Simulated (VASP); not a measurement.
Computed with PBEsol GGA, VASP's PBE PAW potentials (set 64) (plane waves; VASP). For the alloy's cell: Run with 400 eV cut-off, 4×4×7 Γ-centred mesh, tetrahedra with Blöchl corrections, potentials Zn Te Cd.

```csv
end member,E (eV/atom),V (Å³/atom),gap (eV)
CdTe (zinc blende),-2.7442,34.08,0.66
ZnTe (zinc blende),-2.9576,27.88,1.24
```

An ordered cell with a fraction 0.75 of the second end member relaxes to

```cif
data_Cd2Te8Zn6
_chemical_formula_sum 'Zn6 Te8 Cd2'
_space_group_name_H-M_alt 'Amm2'
_space_group_IT_number 38
_space_group_name_Hall 'A 2 -2'
_cell_length_a 4.36043
_cell_length_b 8.73416
_cell_length_c 12.35076
_cell_angle_alpha 90.000
_cell_angle_beta 90.000
_cell_angle_gamma 90.000
loop_
_atom_site_label
_atom_site_type_symbol
_atom_site_symmetry_multiplicity
_atom_site_Wyckoff_symbol
_atom_site_fract_x
_atom_site_fract_y
_atom_site_fract_z
_atom_site_occupancy
Zn1 Zn 2 a 0.00000 0.00000 0.99941 1
Zn2 Zn 4 e 0.50000 0.25159 0.24987 1
Te1 Te 2 b 0.50000 0.50000 0.37487 1
Te2 Te 4 d 0.00000 0.24034 0.12993 1
Te3 Te 2 b 0.50000 0.50000 0.86468 1
Cd1 Cd 2 a 0.00000 0.00000 0.50143 1
```
(The calculation used a cell of 8 atoms; values per cell refer to that cell.)

Unless said otherwise, spin-orbit coupling is left out, though it shifts the bands of the heavy elements here.

Q: Estimate the mixing energy, the deviation from a linear volume and the gap.

A: Its energy is -2.8903 eV/atom, so the mixing energy is 14 meV/atom. The volume of 29.40 Å³/atom lies -0.1 % from the linear mean. The gap is 0.92 eV against a linear mean of 1.10 eV, a bowing parameter of 0.9 eV for this ordering.
